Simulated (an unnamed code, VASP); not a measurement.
## AgW2 (W-Ag-W stack, (111) layers) in two plane-wave programs

Aim: how closely do two programs agree when they are given the same cell, functional and k mesh? The cell is taken from a series of runs on this material, whose earlier steps may have relaxed, scaled, displaced or heated it; both programs get it as it stands.

Method: plane waves, with VASP 6.6.1 beside it; PBE, in the unnamed code.

## Step 1: The starting structure

The cell holds 3 atoms: 2 W and 1 Ag. Its edges and angles: a = 2.715 Å, b = 2.715 Å, c = 33.245 Å, α = 90.0°, β = 90.0°, γ = 120.0°. It derives from AgW2. Vacuum lies along c.

Coordinates:

```
W Ag
1.0
     2.71510    0.00000    0.00000
    -1.35755    2.35135    0.00000
     0.00000    0.00000   33.24545
W Ag
2 1
Direct
  0.00000 0.00000 0.16134
  0.66667 0.33333 0.31159
  0.33333 0.66667 0.23646
```

## Step 2: VASP: zone-centre phonons, PBE

Second derivatives magnify differences that forces hide, and they need a tight electronic threshold.

Lines of VASP's logs that name or quote its potential files are left out.

INCAR

```
SYSTEM = AgW2
PREC = Accurate
ENCUT = 600
EDIFF = 1E-08
NELM = 120
ISMEAR = -1
SIGMA = 0.1
LREAL = .FALSE.
ALGO = Normal
GGA = PE
NBANDS = 17
LASPH = .TRUE.
LORBIT = 11
LWAVE = .FALSE.
LCHARG = .FALSE.
ISIF = 2
IBRION = 8
GGA_COMPAT = .FALSE.
NELMDL = -8
KPAR = 2
```

POSCAR

```
AgW2
1.0
    2.7151020658     -0.0000027101      0.0000000000
   -1.3575486859      2.3513487179      0.0000000000
    0.0000000000      0.0000000000     33.2454533171
W Ag
2 1
Direct
    1.0000000000      0.0000000000      0.1613410681
    0.6666666666      0.3333333334      0.3115876615
    0.3333333333      0.6666666667      0.2364643648
```

KPOINTS

```
Automatic mesh
0
Gamma
18 18 1
0 0 0
```

Potentials, in the order of the species: W and Ag (PBE family, release 64).

Run with:

```console
mpirun -np 2 vasp_std
```

Numbers of over 12 decimals in the logs are rounded to 6 here.

Output:

```text
[banner, memory and clock lines left out]
running    2 mpi-ranks, on    1 nodes
 distrk:  each k-point on    1 cores,    2 groups
 distr:  one band on    1 cores,    1 groups

 POSCAR found type information on POSCAR W Ag
 POSCAR found :  2 types and       3 ions
 LDA part: xc-table for (Slater+PW92), standard interpolation
 POSCAR, INCAR and KPOINTS ok, starting setup
 FFT: planning ... GRIDC
 FFT: planning ... GRID_SOFT
 FFT: planning ... GRID
 WAVECAR not read
 entering main loop
       N       E                     dE             d eps       ncg     rms          rms(c)
DAV:   1     0.135147528313E+03    0.13515E+03   -0.88625E+03  1258   0.112E+03
DAV:   2    -0.173118811136E+02   -0.15246E+03   -0.14513E+03  1865   0.217E+02
DAV:   3    -0.264769975294E+02   -0.91651E+01   -0.89749E+01  1633   0.577E+01
DAV:   4    -0.266854410491E+02   -0.20844E+00   -0.19822E+00  1704   0.862E+00
DAV:   5    -0.266939219515E+02   -0.84809E-02   -0.84017E-02  1818   0.129E+00
DAV:   6    -0.266941928827E+02   -0.27093E-03   -0.27011E-03  1951   0.178E-01
DAV:   7    -0.266941951632E+02   -0.22806E-05   -0.22803E-05  1809   0.184E-02
DAV:   8    -0.266941952607E+02   -0.97502E-07   -0.97516E-07  1868   0.289E-03    0.231E+01
DAV:   9    -0.252222130736E+02    0.14720E+01   -0.72467E+00  1571   0.303E+01    0.143E+01
DAV:  10    -0.249767337845E+02    0.24548E+00   -0.47595E+00  1416   0.213E+01    0.304E+00
DAV:  11    -0.246934534065E+02    0.28328E+00   -0.20649E+00  1404   0.157E+01    0.128E+00
DAV:  12    -0.246934231807E+02    0.30226E-04   -0.83171E-02  1448   0.294E+00    0.577E-01
DAV:  13    -0.246914049757E+02    0.20182E-02   -0.15469E-02  1562   0.124E+00    0.148E-01
DAV:  14    -0.246910952965E+02    0.30968E-03   -0.20273E-03  1501   0.411E-01    0.366E-02
[...]
DAV:  23    -0.246911725164E+02   -0.32812E-05   -0.11927E-07  1125   0.829E-04    0.214E-04
DAV:  24    -0.246911744780E+02   -0.19616E-05   -0.51992E-08  1153   0.459E-04    0.125E-04
DAV:  25    -0.246911753959E+02   -0.91792E-06   -0.22207E-08  1188   0.359E-04    0.131E-04
DAV:  26    -0.246911757394E+02   -0.34348E-06   -0.54902E-09  1060   0.196E-04    0.126E-04
DAV:  27    -0.246911758775E+02   -0.13810E-06   -0.23329E-09  1018   0.181E-04    0.265E-05
DAV:  28    -0.246911759179E+02   -0.40449E-07   -0.25748E-10  1002   0.565E-05    0.688E-06
DAV:  29    -0.246911759359E+02   -0.17994E-07   -0.24729E-11   904   0.290E-05    0.753E-06
DAV:  30    -0.246911759415E+02   -0.55427E-08    0.34653E-11   820   0.166E-05
   1 F= -.24691176E+02 E0= -.24643123E+02  d E =-.961067E-01
 Linear response reoptimize wavefunctions to high precision
DAV:   1    -0.246911759434E+02   -0.19327E-08    0.43326E-11   983   0.111E-05
DAV:   2    -0.246911759434E+02    0.56389E-10    0.50285E-11   861   0.544E-06
 Linear response DOF=           4
 Linear response progress:
  Degree of freedom:   1/  4
       N       E                     dE             d eps       ncg     rms          rms(c)
RMM:   1    -0.107483643552E+00   -0.10748E+00   -0.77998E-02  8684   0.169E+00
RMM:   2    -0.107352520528E+00    0.13112E-03   -0.82444E-04  8395   0.171E-01    0.134E-01
RMM:   3    -0.106171072090E+00    0.11814E-02   -0.39091E-04  8366   0.105E-01    0.745E-02
RMM:   4    -0.105429091500E+00    0.74198E-03   -0.55145E-04  8405   0.125E-01    0.150E-02
RMM:   5    -0.105392287211E+00    0.36804E-04   -0.93162E-06  9512   0.150E-02    0.103E-02
RMM:   6    -0.105385431470E+00    0.68557E-05   -0.20932E-06  9528   0.589E-03    0.139E-03
RMM:   7    -0.105381878826E+00    0.35526E-05   -0.18535E-07  9867   0.167E-03    0.620E-04
RMM:   8    -0.105377764662E+00    0.41142E-05   -0.73002E-08 10175   0.721E-04    0.917E-05
RMM:   9    -0.105377751935E+00    0.12726E-07   -0.36395E-08 10989   0.347E-04    0.347E-05
RMM:  10    -0.105377722418E+00    0.29518E-07   -0.55446E-08 11103   0.267E-04    0.190E-05
RMM:  11    -0.105377737905E+00   -0.15488E-07   -0.61882E-08 11471   0.249E-04    0.672E-06
RMM:  12    -0.105377767860E+00   -0.29955E-07   -0.40239E-08 11917   0.238E-04    0.277E-06
RMM:  13    -0.105377773874E+00   -0.60134E-08   -0.53952E-08 11775   0.235E-04    0.938E-07
 first order change of Fermi-energy   0.13896E-03
 force on displaced ion       1 direction 1 :  -0.913   0.000   0.000
 Linear response progress:
  Degree of freedom:   2/  4
       N       E                     dE             d eps       ncg     rms          rms(c)
RMM:   1    -0.164761095838E+00   -0.16476E+00   -0.78694E-02  1936   0.158E+00
RMM:   2    -0.162638245149E+00    0.21229E-02   -0.16021E-03  1895   0.224E-01    0.139E-01
RMM:   3    -0.162669034259E+00   -0.30789E-04   -0.30575E-04  2084   0.985E-02    0.105E-01
RMM:   4    -0.163651549595E+00   -0.98252E-03   -0.48666E-04  2174   0.869E-02    0.163E-01
RMM:   5    -0.162467922827E+00    0.11836E-02   -0.37537E-04  2133   0.880E-02    0.135E-02
RMM:   6    -0.162441363251E+00    0.26560E-04   -0.15366E-05  2074   0.244E-02    0.793E-03
RMM:   7    -0.162424219911E+00    0.17143E-04   -0.20705E-06  2157   0.861E-03    0.267E-03
RMM:   8    -0.162415685211E+00    0.85347E-05   -0.27894E-07  2127   0.282E-03    0.814E-04
RMM:   9    -0.162412800194E+00    0.28850E-05    0.12191E-07  2264   0.100E-03    0.203E-04
RMM:  10    -0.162412316791E+00    0.48340E-06    0.13577E-08  2325   0.439E-04    0.849E-05
RMM:  11    -0.162411777515E+00    0.53928E-06   -0.49401E-08  2408   0.322E-04    0.391E-05
RMM:  12    -0.162411701617E+00    0.75898E-07   -0.78132E-08  2577   0.277E-04    0.224E-05
RMM:  13    -0.162411553663E+00    0.14795E-06    0.15056E-08  2559   0.267E-04    0.143E-05
RMM:  14    -0.162411502931E+00    0.50732E-07   -0.35036E-08  2659   0.264E-04    0.646E-06
RMM:  15    -0.162411507458E+00   -0.45266E-08   -0.38448E-08  2694   0.250E-04    0.372E-06
 first order change of Fermi-energy   0.10112E+00
 force on displaced ion       1 direction 3 :  -0.000  -0.000  -4.218
 Linear response progress:
  Degree of freedom:   3/  4
       N       E                     dE             d eps       ncg     rms          rms(c)
RMM:   1    -0.281698036413E+00   -0.28170E+00   -0.19429E-01  5344   0.350E+00
RMM:   2    -0.280912575701E+00    0.78546E-03   -0.16411E-03  4663   0.351E-01    0.104E-01
RMM:   3    -0.280218142480E+00    0.69443E-03   -0.31248E-04  4922   0.108E-01    0.539E-02
RMM:   4    -0.279738653068E+00    0.47949E-03   -0.42447E-04  5020   0.118E-01    0.979E-03
RMM:   5    -0.279622336417E+00    0.11632E-03   -0.85576E-06  5160   0.196E-02    0.414E-03
RMM:   6    -0.279589746342E+00    0.32590E-04   -0.30553E-06  5144   0.101E-02    0.719E-04
RMM:   7    -0.279582916485E+00    0.68299E-05   -0.13670E-07  5630   0.187E-03    0.299E-04
RMM:   8    -0.279579425075E+00    0.34914E-05   -0.31057E-08  5620   0.576E-04    0.704E-05
RMM:   9    -0.279578704227E+00    0.72085E-06   -0.30114E-08  6113   0.314E-04    0.245E-05
RMM:  10    -0.279578514894E+00    0.18933E-06   -0.13069E-08  6199   0.269E-04    0.442E-06
RMM:  11    -0.279578445226E+00    0.69669E-07   -0.34133E-08  6573   0.249E-04    0.260E-06
RMM:  12    -0.279578492360E+00   -0.47134E-07   -0.24780E-08  6447   0.244E-04    0.924E-07
RMM:  13    -0.279578497094E+00   -0.47344E-08   -0.32743E-08  6087   0.242E-04    0.437E-07
 first order change of Fermi-energy  -0.58651E-03
 force on displaced ion       3 direction 1 :  -1.783   0.000   0.000
 Linear response progress:
  Degree of freedom:   4/  4
       N       E                     dE             d eps       ncg     rms          rms(c)
RMM:   1    -0.350298899204E+00   -0.35030E+00   -0.18853E-01  2279   0.359E+00
RMM:   2    -0.348761771062E+00    0.15371E-02   -0.20956E-03  1968   0.388E-01    0.153E-01
RMM:   3    -0.350839144830E+00   -0.20774E-02   -0.81061E-04  2106   0.133E-01    0.235E-01
RMM:   4    -0.348632198081E+00    0.22069E-02   -0.86885E-04  2075   0.125E-01    0.107E-01
RMM:   5    -0.348537188419E+00    0.95010E-04   -0.28869E-04  1917   0.105E-01    0.183E-02
RMM:   6    -0.348489512455E+00    0.47676E-04   -0.23221E-05  1982   0.307E-02    0.458E-03
RMM:   7    -0.348465867911E+00    0.23645E-04   -0.10206E-06  2170   0.610E-03    0.128E-03
RMM:   8    -0.348451977911E+00    0.13890E-04   -0.15099E-07  2127   0.206E-03    0.415E-04
RMM:   9    -0.348447877705E+00    0.41002E-05   -0.22238E-08  2216   0.733E-04    0.148E-04
RMM:  10    -0.348446714294E+00    0.11634E-05   -0.56473E-08  2355   0.368E-04    0.867E-05
RMM:  11    -0.348446032682E+00    0.68161E-06   -0.37749E-08  2381   0.298E-04    0.422E-05
RMM:  12    -0.348446089130E+00   -0.56448E-07   -0.42078E-08  2392   0.291E-04    0.328E-05
RMM:  13    -0.348446105551E+00   -0.16421E-07   -0.62430E-08  2485   0.292E-04    0.180E-05
RMM:  14    -0.348446186871E+00   -0.81320E-07   -0.74624E-08  2550   0.243E-04    0.659E-06
RMM:  15    -0.348446240085E+00   -0.53214E-07   -0.48910E-08  2653   0.233E-04    0.372E-06
RMM:  16    -0.348446210191E+00    0.29894E-07   -0.29280E-08  2704   0.228E-04    0.418E-06
RMM:  17    -0.348446202388E+00    0.78030E-08   -0.27104E-08  2746   0.225E-04    0.800E-07
 first order change of Fermi-energy   0.66728E-03
 force on displaced ion       3 direction 3 :   0.000  -0.000  -7.803
 Linear response finished
```

Parts of OUTCAR (step 2):

```text
ion  position               nearest neighbor table
   1  0.000  0.000  0.161-   3 2.95   3 2.95   3 2.95
   2  0.667  0.333  0.312-   3 2.95   3 2.95   3 2.95
   3  0.333  0.667  0.236-   1 2.95   2 2.95   2 2.95   1 2.95   2 2.95   1 2.95

  LATTYP: Found a hexagonal cell.
 ALAT       =     2.7151020658
 C/A-ratio  =    12.2446421944

 Subroutine GETGRP returns: Found 12 space group operations
 (whereof  6 operations were pure point group operations)

The static configuration has the point symmetry C_3v.
 The point group associated with its full space group is D_3d.

 Found     37 irreducible k-points:

   k-points           NKPTS =     37   k-points in BZ     NKDIM =     37   number of bands    NBANDS=     17

   dimension x,y,z NGX =    24 NGY =   24 NGZ =  270
   dimension x,y,z NGXF=    48 NGYF=   48 NGZF=  540

   ENCUT  =  600.0 eV  44.10 Ry    6.64 a.u.   5.42  5.42 66.40*2*pi/ulx,y,z

   NELECT =      23.0000    total number of electrons

 k-points in reciprocal lattice and weights: Automatic mesh
   0.00000000  0.00000000  0.00000000       0.003
   0.05555556  0.00000000  0.00000000       0.019
   0.11111111  0.00000000  0.00000000       0.019
   0.16666667 -0.00000000  0.00000000       0.019
   0.22222222  0.00000000  0.00000000       0.019
   0.27777778  0.00000000  0.00000000       0.019
   0.33333333  0.00000000  0.00000000       0.019
   0.38888889  0.00000000  0.00000000       0.019
   0.44444444  0.00000000  0.00000000       0.019
[...]
0.33333333  0.27777778  0.00000000       0.037
   0.33333333  0.33333333  0.00000000       0.006

 average (electrostatic) potential at core
       1 -48.0602       2 -48.0602       3 -82.2157

  Total       -0.4949518     -0.4949518     -0.2308546      0.0000000     -0.0000000     -0.0000000
  in kB       -3.7362702     -3.7362702     -1.7426652      0.0000000     -0.0000000     -0.0000000
  external PRESSURE =      -3.0717352 kB  Pullay stress =       0.0000000 kB

  energy-cutoff  :      600.00
  volume of cell :      212.24
      direct lattice vectors                 reciprocal lattice vectors
     2.715102066 -0.000002710  0.000000000     0.368310491  0.212643671  0.000000000
    -1.357548686  2.351348718  0.000000000     0.000000425  0.425288078  0.000000000
     0.000000000  0.000000000 33.245453317     0.000000000  0.000000000  0.030079301

 POSITION                                       TOTAL-FORCE (eV/Angst)
 -----------------------------------------------------------------------------------
      0.00000      0.00000      5.36386        -0.000000     -0.000000      0.043118
      1.35755      0.78378     10.35887         0.000000      0.000000     -0.043118
      0.00000      1.56756      7.86137        -0.000000      0.000000     -0.000000
 -----------------------------------------------------------------------------------
    total drift:                                0.000000      0.000000      0.000011

 Eigenvectors and eigenvalues of the dynamical matrix
 ----------------------------------------------------

   1 f  =    4.783527 THz    30.055789 2PiTHz  159.561299 cm-1    19.783071 meV
             X         Y         Z           dx          dy          dz
      0.000000  0.000000  5.363857    -0.000000   -0.000000   -0.337150
      1.357552  0.783781 10.358873    -0.000000   -0.000000   -0.337150
      0.000002  1.567565  7.861365     0.000000    0.000000    0.879011

   2 f  =    2.452067 THz    15.406792 2PiTHz   81.792152 cm-1    10.140930 meV
             X         Y         Z           dx          dy          dz
      0.000000  0.000000  5.363857    -0.000000   -0.000000   -0.707107
      1.357552  0.783781 10.358873    -0.000000   -0.000000    0.707107
      0.000002  1.567565  7.861365     0.000000    0.000000   -0.000000

   3 f  =    2.288220 THz    14.377311 2PiTHz   76.326807 cm-1     9.463314 meV
             X         Y         Z           dx          dy          dz
      0.000000  0.000000  5.363857     0.242118   -0.235795   -0.000000
      1.357552  0.783781 10.358873     0.242118   -0.235795   -0.000000
      0.000002  1.567565  7.861365    -0.629274    0.612841   -0.000000

   4 f  =    2.288220 THz    14.377311 2PiTHz   76.326807 cm-1     9.463314 meV
             X         Y         Z           dx          dy          dz
      0.000000  0.000000  5.363857     0.235795    0.242118   -0.000000
      1.357552  0.783781 10.358873     0.235795    0.242118    0.000000
      0.000002  1.567565  7.861365    -0.612841   -0.629274    0.000000

   5 f  =    1.109788 THz     6.973007 2PiTHz   37.018560 cm-1     4.589714 meV
             X         Y         Z           dx          dy          dz
      0.000000  0.000000  5.363857     0.506575   -0.493338   -0.000000
      1.357552  0.783781 10.358873    -0.506575    0.493338    0.000000
      0.000002  1.567565  7.861365    -0.000000   -0.000000   -0.000000

   6 f  =    1.109788 THz     6.973007 2PiTHz   37.018560 cm-1     4.589714 meV
             X         Y         Z           dx          dy          dz
      0.000000  0.000000  5.363857    -0.493338   -0.506575   -0.000000
      1.357552  0.783781 10.358873     0.493338    0.506575    0.000000
      0.000002  1.567565  7.861365    -0.000000   -0.000000    0.000000

   7 f/i=    0.002976 THz     0.018697 2PiTHz    0.099260 cm-1     0.012307 meV
             X         Y         Z           dx          dy          dz
      0.000000  0.000000  5.363857    -0.000000    0.000000   -0.621554
      1.357552  0.783781 10.358873    -0.000000    0.000000   -0.621554
      0.000002  1.567565  7.861365    -0.000000    0.000000   -0.476802

   8 f/i=    0.004425 THz     0.027801 2PiTHz    0.147593 cm-1     0.018299 meV
             X         Y         Z           dx          dy          dz
      0.000000  0.000000  5.363857     0.114846    0.610401    0.000000
      1.357552  0.783781 10.358873     0.114846    0.610401    0.000000
      0.000002  1.567565  7.861365     0.088376    0.469713    0.000000

   9 f/i=    0.004425 THz     0.027801 2PiTHz    0.147593 cm-1     0.018299 meV
             X         Y         Z           dx          dy          dz
      0.000000  0.000000  5.363857    -0.610401    0.114846    0.000000
      1.357552  0.783781 10.358873    -0.610401    0.114846    0.000000
      0.000002  1.567565  7.861365    -0.469713    0.088376    0.000000

 ELASTIC MODULI CONTR FROM IONIC RELAXATION (kBar)
 Direction    XX          YY          ZZ          XY          YZ          ZX
 --------------------------------------------------------------------------------
 XX         -65.7044    -41.4332   -151.3858      0.0000     42.0436      0.0000
 YY         -41.4332    -65.7044   -151.3858      0.0000    -42.0436     -0.0000
 ZZ        -151.3858   -151.3858   -427.8173      0.0000      0.0000     -0.0000
 XY           0.0000      0.0000      0.0000    -12.1356     -0.0001      5.2978
 YZ          42.0436    -42.0436      0.0000     -0.0001   -145.6595      0.0000
 ZX           0.0000     -0.0000     -0.0000      5.2978      0.0000     -2.3128
 --------------------------------------------------------------------------------
```

(Part 1 of 2 ends here.)

[Lines on the potential files, build, host, timing and source positions are cut from VASP's logs without a mark.]

[Logs are printed without paths, hosts, clocks, repeated set-up lines and the standing remarks that a program may print on its own settings, such as how far it seeks lower states.]

[Hosts, paths, dates, database ids (printed as entryN), source tags and the programs' standing remarks are cut or masked in the printed files.]

[VASP runs that did not converge can be left out without a line of their own.]
